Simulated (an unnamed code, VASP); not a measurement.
# Cross-check of SnF between VASP and the unnamed code, part 2 of 2

Wanted: the spread between two codes on one cell, functional and k mesh. Of the first pair: The structure shown is the start of the unnamed-code relaxation below; VASP solves that cell, so the two are compared at the walk's first step.

VASP 6.6.1 and the unnamed code.

So far: Set-up; the unnamed code: relaxation, PBE; VASP: single point, PBE, start cell, pair 1.

## (3) VASP: single point, PBE, start cell, pair 1 (continued)

Level of this step: PBE; plane waves and PAW (F, Sn_d) (VASP).

Numbers of over 12 decimals in the logs are rounded to 6 here.

From OUTCAR (step 3):

```text
ion  position               nearest neighbor table
   1  0.000  0.000  0.194-   3 1.95
   2  0.333  0.667  0.339-   4 1.95
   3  0.000  0.000  0.252-   1 1.95   4 2.81   4 2.81   4 2.81
   4  0.333  0.667  0.280-   2 1.95   3 2.81   3 2.81   3 2.81

  LATTYP: Found a hexagonal cell.
 ALAT       =     4.5891230000
 C/A-ratio  =     7.2940978047

 Subroutine GETGRP returns: Found 12 space group operations
 (whereof  6 operations were pure point group operations)

The static configuration has the point symmetry C_3v.
 The point group associated with its full space group is D_3d.

 Found     12 irreducible k-points:

   k-points           NKPTS =     12   k-points in BZ     NKDIM =     12   number of bands    NBANDS=     27

   dimension x,y,z NGX =    36 NGY =   36 NGZ =  250
   dimension x,y,z NGXF=    72 NGYF=   72 NGZF=  500

   ENCUT  =  520.0 eV  38.22 Ry    6.18 a.u.   8.53  8.53 62.24*2*pi/ulx,y,z

   NELECT =      42.0000    total number of electrons

 k-points in reciprocal lattice and weights: Automatic mesh
   0.00000000  0.00000000  0.00000000       0.012
   0.11111111  0.00000000  0.00000000       0.074
   0.22222222  0.00000000  0.00000000       0.074
   0.33333333  0.00000000  0.00000000       0.074
   0.44444444  0.00000000  0.00000000       0.074
   0.11111111  0.11111111  0.00000000       0.074
   0.22222222  0.11111111  0.00000000       0.148
   0.33333333  0.11111111  0.00000000       0.148
   0.44444444  0.11111111  0.00000000       0.074
   0.22222222  0.22222222  0.00000000       0.074
   0.33333333  0.22222222  0.00000000       0.148
   0.33333333  0.33333333  0.00000000       0.025

 dipolmoment           0.000000      0.000000      0.000004 electrons x Angstroem

 average (electrostatic) potential at core
       1 -84.3807       2 -84.3806       3-112.2440       4-112.2439

 E-fermi :  -5.0011

 k-point     1 :       0.0000    0.0000    0.0000
  band No.  band energies     occupation
    ...
     17      -9.0545      2.00000
     18      -8.9341      2.00000
     19      -8.9341      2.00000
     20      -5.0976      2.00000
     21      -5.0976      2.00000
     22      -4.9426      0.00000
     23      -4.2451      0.00000
     24      -1.7175      0.00000
     25      -1.7175      0.00000
     26      -0.1986      0.00000
    ...

 k-point     2 :       0.1111    0.0000    0.0000
  band No.  band energies     occupation
    ...
     17      -9.0697      2.00000
     18      -8.9346      2.00000
     19      -8.9337      2.00000
     20      -6.3854      2.00000
     21      -5.3105      2.00000
     22      -4.4226      0.00000
     23      -3.5216      0.00000
     24      -1.7142      0.00000
     25      -1.3095      0.00000
     26      -0.0101      0.00000
    ...

 k-point     3 :       0.2222    0.0000    0.0000
  band No.  band energies     occupation
    ...
     17      -9.1081      2.00000
     18      -8.9372      2.00000
     19      -8.9310      2.00000
     20      -7.5714      2.00000
     21      -5.7223      2.00000
     22      -4.1275      0.00000
     23      -3.2452      0.00000
     24      -0.8266      0.00000
     25      -0.3562      0.00000
     26       0.1997      0.00000
    ...

  Total        2.9516949      2.9516947     -0.1516924     -0.0000004     -0.0000000     -0.0000000
  in kB        7.7462364      7.7462360     -0.3980918     -0.0000010     -0.0000000     -0.0000000
  external PRESSURE =       5.0314602 kB  Pullay stress =       0.0000000 kB

  energy-cutoff  :      520.00
  volume of cell :      610.51
      direct lattice vectors                 reciprocal lattice vectors
     4.589123000  0.000000000  0.000000000     0.217906559  0.125808441  0.000000000
    -2.294562000  3.974297000  0.000000000     0.000000000  0.251616827  0.000000000
     0.000000000  0.000000000 33.473512000     0.000000000  0.000000000  0.029874368

 POSITION                                       TOTAL-FORCE (eV/Angst)
 -----------------------------------------------------------------------------------
      0.00000      0.00000      6.50000         0.000000      0.000000     -0.112725
      0.00000      2.64953     11.33675        -0.000000      0.000000      0.112725
      0.00000      0.00000      8.45000         0.000000      0.000000      0.628327
      0.00000      2.64953      9.38675         0.000000     -0.000000     -0.628327
 -----------------------------------------------------------------------------------
    total drift:                               -0.005348     -0.003088      0.000162

  FREE ENERGIE OF THE ION-ELECTRON SYSTEM (eV)
  ---------------------------------------------------
  free  energy   TOTEN  =       -16.2971592073 eV

  energy  without entropy=      -16.2971592073  energy(sigma->0) =      -16.29715921

 vacuum level on the upper side and lower side of the slab         1.626         1.626

 total charge
# of ion       s       p       d       tot
------------------------------------------
    1        1.747   4.298   0.000   6.044
    2        1.747   4.298   0.000   6.044
    3        1.145   1.155  10.048  12.348
    4        1.145   1.155  10.048  12.348
--------------------------------------------------
tot          5.784  10.906  20.096  36.785

[... 3 further parts left out ...]
```

The run ends at a pressure of 0.50 GPa, with forces up to 0.63 eV/Å.

## (4) Side by side

Known differences besides the potentials themselves: the unnamed code cuts the interaction across the vacuum, VASP repeats the sheet with a dipole correction (LDIPOL); the unnamed code takes its cutoff from its data sets, VASP runs at 520 eV. Total energies have different zeros and are not compared.

Forces (eV/Å; atoms numbered as in POSCAR):

| atom | unnamed code x, y, z | VASP x, y, z |
| --- | --- | --- |
| F1 | 0.000, 0.000, 0.045 | 0.000, 0.000, -0.113 |
| F2 | 0.000, 0.000, -0.045 | 0.000, 0.000, 0.113 |
| Sn3 | 0.000, 0.000, 0.470 | 0.000, 0.000, 0.628 |
| Sn4 | 0.000, 0.000, -0.470 | 0.000, 0.000, -0.628 |

The forces differ by 91 meV/Å r.m.s., which is 35.0 % of the r.m.s. force of 0.261 eV/Å (both taken over all components). Where the cell holds vacuum, a pressure given here is an average over it and none of the material.

## (5) the unnamed code: relaxation, PBE

This run makes the geometry at which the two programs are then compared.

The structure compared here is the end of the unnamed-code relaxation.

This is the run of step 2 again, met here at its other cell.

## (6) VASP: single point, PBE, relaxed cell, pair 2

The same cell, functional, mesh and smearing now go to VASP, with its own data sets.

The input, INCAR:

```
SYSTEM = SnF
PREC = Accurate
ENCUT = 520
EDIFF = 1E-06
NELM = 120
ISMEAR = 0
SIGMA = 0.01
LREAL = .FALSE.
ALGO = Normal
GGA = PE
NBANDS = 27
LORBIT = 11
LWAVE = .FALSE.
LCHARG = .FALSE.
ISIF = 2
LDIPOL = .TRUE.
IDIPOL = 3
DIPOL = 0.5 0.5 0.266
LVHAR = .TRUE.
LASPH = .TRUE.
GGA_COMPAT = .FALSE.
NELMDL = -8
KPAR = 2
```

The input, POSCAR:

```
SnF
1.0
    5.0218840460      0.0000000000      0.0000000000
   -2.5109420230      4.3490791587      0.0000000000
    0.0000000000      0.0000000000     33.4735116480
F Sn
2 2
Direct
    0.9999999999      1.0000000000      0.1998837279
    0.3333333333      0.6666666666      0.3329779027
    0.9999999999      1.0000000000      0.2585330152
    0.3333333333      0.6666666666      0.2743286154
```

The input, KPOINTS:

```
Automatic mesh
0
Gamma
9 9 1
0 0 0
```

Potentials, in the order of the species: F and Sn_d (PBE family, release 64).

Run with:

```sh
$ mpirun -np 2 vasp_std
```

The log of the run:

```text
[... set-up lines as in an earlier step ...]
 entering main loop
       N       E                     dE             d eps       ncg     rms          rms(c)
DAV:   1     0.335226862014E+03    0.33523E+03   -0.17521E+04   856   0.113E+03
DAV:   2     0.496765343996E+02   -0.28555E+03   -0.27661E+03   912   0.270E+02
DAV:   3    -0.156550163718E+02   -0.65332E+02   -0.64470E+02   723   0.132E+02
DAV:   4    -0.190548959262E+02   -0.33999E+01   -0.33883E+01   737   0.365E+01
[...]
DAV:  24    -0.166779594651E+02   -0.50299E-05   -0.90170E-08   495   0.188E-03    0.230E-04
DAV:  25    -0.166779615462E+02   -0.20811E-05   -0.24744E-08   471   0.159E-03    0.224E-04
DAV:  26    -0.166779623623E+02   -0.81612E-06   -0.84613E-09   393   0.131E-03
   1 F= -.16677962E+02 E0= -.16677893E+02  d E =-.139306E-03
```

Hardware: 2 MPI ranks of Intel Xeon Platinum 8488C (Sapphire Rapids), shared host.

From OUTCAR (step 6):

```text
  Total       -0.0890003     -0.0890003      0.4798387     -0.0000000      0.0000000     -0.0000000
  in kB       -0.1950458     -0.1950458      1.0515758     -0.0000000      0.0000000     -0.0000000
  external PRESSURE =       0.2204947 kB  Pullay stress =       0.0000000 kB

 POSITION                                       TOTAL-FORCE (eV/Angst)
 -----------------------------------------------------------------------------------
      5.02188      0.00000      6.69081        -0.000000     -0.000000     -0.149614
     -0.00000      2.89939     11.14594         0.000000      0.000000      0.149614
      5.02188      0.00000      8.65401        -0.000000      0.000000      0.149200
     -0.00000      2.89939      9.18274         0.000000     -0.000000     -0.149200
 -----------------------------------------------------------------------------------
    total drift:                                0.000001      0.000001      0.000078

  FREE ENERGIE OF THE ION-ELECTRON SYSTEM (eV)
  ---------------------------------------------------
  free  energy   TOTEN  =       -16.6779623623 eV

  energy  without entropy=      -16.6778230562  energy(sigma->0) =      -16.67789271

[... 1 part as in an earlier step ...]

[... 2 further parts left out ...]
[key lines of the parts left out:]
E-fermi :  -5.5666
```

The run ends at a pressure of 0.02 GPa, with forces up to 0.15 eV/Å.

## (7) Comparison

Forces (eV/Å; atoms numbered as in POSCAR):

| atom | unnamed code x, y, z | VASP x, y, z |
| --- | --- | --- |
| F1 | 0.000, 0.000, 0.001 | 0.000, 0.000, -0.150 |
| F2 | 0.000, 0.000, -0.001 | 0.000, 0.000, 0.150 |
| Sn3 | 0.000, 0.000, -0.001 | 0.000, 0.000, 0.149 |
| Sn4 | 0.000, 0.000, 0.001 | 0.000, 0.000, -0.149 |

The forces differ by 87 meV/Å r.m.s., where the r.m.s. force is 0.001 eV/Å in the unnamed code and 0.086 eV/Å in VASP: the atoms lie near their places of rest in the unnamed code, so a percentage would say little (all taken over all components). Where the cell holds vacuum, a pressure given here is an average over it and none of the material.

## (8) Outcome

```yaml
r_m_s_force_difference_single_point_pbe_start_cell_pair_1: 35 % of the r.m.s. force
r_m_s_force_difference_single_point_pbe_relaxed_cell_pair_2: 87 meV/Å
```

What this shows: The r.m.s. force difference is 35 % of the r.m.s. force (single point, PBE, start cell, pair 1), beyond the 3 % picked in this series as the mark of a large difference. What causes the difference of the single point, PBE, start cell, pair 1 pair stays open here. What causes the difference of the single point, PBE, relaxed cell, pair 2 pair stays open here. How closely two codes agree says nothing of how well the functional describes the real material.

[Lines on the potential files, build, host, timing and source positions are cut from VASP's logs without a mark.]

[Logs are printed without paths, hosts, clocks, repeated set-up lines and the standing remarks that a program may print on its own settings, such as how far it seeks lower states.]

[Hosts, paths, dates, database ids (printed as entryN), source tags and the programs' standing remarks are cut or masked in the printed files.]

[VASP runs that did not converge can be left out without a line of their own.]
